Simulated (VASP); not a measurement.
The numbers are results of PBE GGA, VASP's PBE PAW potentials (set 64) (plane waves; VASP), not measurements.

The input files of a VASP run:

**POSCAR**
```
Pb31SeTe32
1
   13.1200611136     0.0000000000     0.0000000000
    0.0000000000    13.1200611136    -0.0000000000
   -0.0000000000    -0.0000000000    13.1200611136
Te Pb Se
32 31 1
Direct
  0.7590130157   0.2610319610   0.2414850938
  0.0138870451   0.5100720055   0.2456633661
  0.0072778399   0.2664236769   0.4870828984
  0.2574486922   0.2585002317   0.2403296330
  0.5068476433   0.5045131934   0.2407873939
  0.7589830833   0.7581877178   0.2408493172
  0.0107756980   0.0091238114   0.2425638098
  0.5124081041   0.2767898444   0.4857456511
  0.7405549889   0.5044554176   0.4936913519
  0.0111948207   0.7542953133   0.4892948907
  0.7596606040   0.2604848285   0.7414161482
  0.0127393867   0.5121338241   0.7383602921
  0.0093276277   0.2650429528   0.9932672957
  0.2617221662   0.7571935956   0.2412233157
  0.5109070314   0.0139240038   0.2447490216
  0.2785042116   0.5098904087   0.4879569505
  0.5068051581   0.7387243902   0.4940202855
  0.7545700408   0.0106039033   0.4903015757
  0.2602408962   0.2605083053   0.7379865893
  0.5110395344   0.5100040185   0.7534189660
  0.7591198002   0.7575998517   0.7399896305
  0.0110046742   0.0106616379   0.7368374604
  0.5158659008   0.2633661881   0.9928688491
  0.7583517715   0.5086512982   0.9928369227
  0.0082499975   0.7545762175   0.9932775181
  0.2645644697   0.0070917900   0.4888464698
  0.2604902729   0.7571230346   0.7405828359
  0.5120736349   0.0128615395   0.7372014452
  0.2612467591   0.5132600435   0.9935919815
  0.5106056195   0.7578252652   0.9931619663
  0.7571838299   0.0082536163   0.9923723767
  0.2635965479   0.0095594632   0.9930497807
  0.4955254125   0.9872712981   0.0122125419
  0.7461444877   0.2413447321   0.0109874695
  0.7404996075   0.9910881497   0.2571058686
  0.9864745061   0.9849766731   0.0120746919
  0.2384187152   0.2406062625   0.0098751578
  0.4974669596   0.5001454450   0.0044823020
  0.7406765789   0.7402821767   0.0087503828
  0.2412827099   0.9887085675   0.2543897200
  0.4874558493   0.2469308330   0.2465863623
  0.7353457184   0.4923460934   0.2599527795
  0.4987118964   0.9693612442   0.5028342791
  0.7549865220   0.2427871914   0.5116694740
  0.7408541266   0.9901683879   0.7597796213
  0.9874503654   0.4982929168   0.0122457623
  0.2392216102   0.7451154846   0.0109232756
  0.9883347209   0.2421014306   0.2515963492
  0.2451478136   0.4907578438   0.2475424106
  0.4913857825   0.7335417382   0.2608722955
  0.9841062197   0.9842687749   0.5058203694
  0.2366553122   0.2381203729   0.5090399498
  0.7377318383   0.7364291855   0.5091349296
  0.2409922796   0.9892389591   0.7609004155
  0.4904335433   0.2439665750   0.7618408534
  0.7428065141   0.4930108251   0.7602982163
  0.9899877979   0.7414236654   0.2562232351
  0.9703422810   0.5011723935   0.5033952545
  0.2414037237   0.7532645685   0.5105483009
  0.9896327968   0.2426191662   0.7612266524
  0.2422630163   0.4926804985   0.7605199820
  0.4916074626   0.7433743638   0.7611563253
  0.9899576036   0.7426619648   0.7608297846
  0.4685933621   0.4660388690   0.5217199040
```

### INCAR
```
# general
SYSTEM =Pb31SeTe32
PREC   =Normal
ENCUT  =400
LREAL  =Auto
LASPH  =T
ISYM   =0
NELECT =321.0

# electronic loop
EDIFF  =1E-5
NELM   =100
NELMIN =4
ALGO   =Fast
LMAXMIX=4

# smearing
ISMEAR =0
SIGMA  =0.05

# functional
GGA    =PE

# spin
ISPIN  =2
MAGMOM =64*0.0156
NUPDOWN=1

# ions
IBRION =2
NSW    =120
ISIF   =2
EDIFFG =-0.03

# output
LWAVE  =F
LCHARG =F
LORBIT =10
```

**KPOINTS**
```
kpoints
0
Gamma
1 1 1
```

POTCAR, in this order: Te Pb Se (PBE.64 set). Program: vasp_gam.

The cell is charged, with a uniform compensating background. The supercell is sampled at Γ alone, which is coarse: total energies, pressure and levels can be off, energies of defects by several tenths of an eV.

Task: Estimate the energy per atom (σ→0).

Result: 
```
Item                            Value
---------------------  --------------
energy per atom (σ→0)  -3.600 eV/atom
```

### OSZICAR
```
...
  92 F= -.23036971E+03 E0= -.23036971E+03  d E =-.227453E-02  mag=     1.0000
       N       E                     dE             d eps       ncg     rms          rms(c)
DAV:   1    -0.230369415008E+03    0.28847E-03   -0.89268E-02   864   0.471E-01    0.165E-01
RMM:   2    -0.230369870500E+03   -0.45549E-03   -0.54462E-03   784   0.118E-01    0.473E-02
RMM:   3    -0.230369986828E+03   -0.11633E-03   -0.11426E-03   884   0.488E-02    0.484E-02
RMM:   4    -0.230369993363E+03   -0.65355E-05   -0.12660E-04   810   0.192E-02    0.311E-02
RMM:   5    -0.230369991619E+03    0.17445E-05   -0.31701E-05   524   0.101E-02
  93 F= -.23036999E+03 E0= -.23036999E+03  d E =-.255875E-02  mag=     1.0000
```

The cell is a supercell with a defect, built from PbTe (rock salt): Se_Pb, charge +1.
